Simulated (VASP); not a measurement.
All values below come from LDA (Ceperley-Alder, Perdew-Zunger), VASP's LDA PAW potentials (set 64) (plane waves; VASP).

Input for VASP

INCAR:
```
ALGO  =  Normal
EDIFF  =  1E-6
EDIFFG  =  -0.02
ENCUT  =  500
IBRION  =  2
ISIF  =  3
ISMEAR  =  0
LASPH  =  .True.
LCHARG  =  .False.
LMAXMIX  =  4
LREAL  =  .False.
LWAVE  =  .False.
NELM  =  100
NSW  =  40
PREC  =  Accurate
PSTRESS  =  300
SIGMA  =  0.05
SYSTEM  =  InSb
```

KPOINTS:
```
kpoints
0
gamma
  8 8 8
0 0 0
```

File POSCAR:
```
InSb
1.0
  0.0000000000   2.9778945289   2.9778945289
  2.9778945289   0.0000000000   2.9778945289
  2.9778945289   2.9778945289   0.0000000000
In Sb
1 1
Cartesian
  0.0000000000   0.0000000000   0.0000000000
  1.4889472644   1.4889472644   1.4889472644
```

POTCAR, in this order: In_d Sb (LDA.64 set). Program: vasp_std.

Energy and stress use the plane-wave basis of the starting cell. Unless said otherwise, spin-orbit coupling is left out, though it shifts the bands of the heavy elements here.

Problem. Estimate the energy per atom (σ→0), volume per atom, band gap (on the k-mesh).

Solution. 
| Quantity | Result |
|---|---|
| energy per atom (σ→0) | -3.485 eV/atom |
| band gap (on the k-mesh) | 0.52 eV |
| volume per atom | 24.70 Å^3/atom |

### OSZICAR
```
...
       N       E                     dE             d eps       ncg     rms          rms(c)
DAV:   1    -0.697344210386E+01    0.34526E-01   -0.67618E-02   959   0.609E+00    0.362E-01
DAV:   2    -0.697097591669E+01    0.24662E-02   -0.54729E-03   939   0.205E+00    0.117E-01
DAV:   3    -0.697059589790E+01    0.38002E-03   -0.10241E-03  1024   0.792E-01    0.775E-02
DAV:   4    -0.697058514060E+01    0.10757E-04   -0.50636E-05   794   0.737E-02    0.524E-02
DAV:   5    -0.697057473729E+01    0.10403E-04   -0.92423E-06   927   0.351E-02    0.211E-02
DAV:   6    -0.697057399913E+01    0.73816E-06   -0.95092E-07   427   0.123E-02
   4 F= 0.22808719E+01 E0= 0.22808719E+01  d E =-.112987E+00
```

The compound is InSb in the zinc blende structure. This run relaxes it under an external pressure of 30 GPa, where zinc blende is hypothetical: real InSb turns into denser, metallic phases at much lower pressure. F in the last OSZICAR line includes the pressure-volume term, and the energy in the table doesn't. Symmetry was kept, so distortions that lower it aren't found.
